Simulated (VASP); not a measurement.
Input:

```
CELL_PARAMETERS angstrom
      0.00000     3.14978     3.14978
      3.14978     0.00000     3.14978
      3.14978     3.14978     0.00000
ATOMIC_POSITIONS crystal
  Co 0.12500 0.12500 0.12500
  Co 0.62500 0.12500 0.12500
  Co 0.12500 0.62500 0.12500
  Co 0.12500 0.12500 0.62500
  Zn 0.75000 0.75000 0.75000
  Zn 0.50000 0.50000 0.50000
```
Starting moments (μB, in the order of the record's atoms Co Co Co Co Zn Zn): 3.0 3.0 3.0 3.0 0.0 0.0.

Level of theory: PBE GGA, VASP's PBE PAW potentials (set 64) (plane waves; VASP 6.6.1). Run with 300 eV cut-off, 5×5×5 Γ-centred mesh, Fermi-Dirac smearing of 0.10 eV, potentials Co Zn.

At this cut-off the stress carries a Pulay error, which pulls relaxed volumes low. Energy and stress use the plane-wave basis of the starting cell.

### Question
The ions, cell shape and volume are relaxed. Give the cell that the relaxation ends in.

### Answer

```
CELL_PARAMETERS angstrom
      0.00000     3.28142     3.28142
      3.28142     0.00000     3.28142
      3.28142     3.28142     0.00000
ATOMIC_POSITIONS crystal
  Co 0.12500 0.12500 0.12500
  Co 0.62500 0.12500 0.12500
  Co 0.12500 0.62500 0.12500
  Co 0.12500 0.12500 0.62500
  Zn 0.75000 0.75000 0.75000
  Zn 0.50000 0.50000 0.50000
```
Space group Fd-3m (227), at a tolerance of 0.03 Å. The cell ends with 0.00 μB, on the sites 0.00 0.00 0.00 0.00 0.00 0.00 μB. This is the cell of a non-magnetic state. The starting cell is strongly compressed, which favours the loss of cobalt's moments, and they weren't set anew at the larger volume. A ferromagnetic state may lie lower there, with a larger cell.

### Question
How do energy and volume change from the first to the last step?

### Answer
The energy (σ→0) changes by -115.9 meV/atom and the volume by +13.1 %, in 5 ionic steps.

The structure was generated: ZnCo2 was put into an ordered model structure, which need not be its known phase. This run relaxes it. Symmetry was kept, so distortions that lower it aren't found. The k-mesh is coarse (spacing up to 0.33 per Å, 2π included), so the numbers may not be converged in it. The run is one of a series of settings (EDIFFG = -0.01, IBRION = 2, ISIF = 3, NSW = 50 against the base run), some of them coarse on purpose.
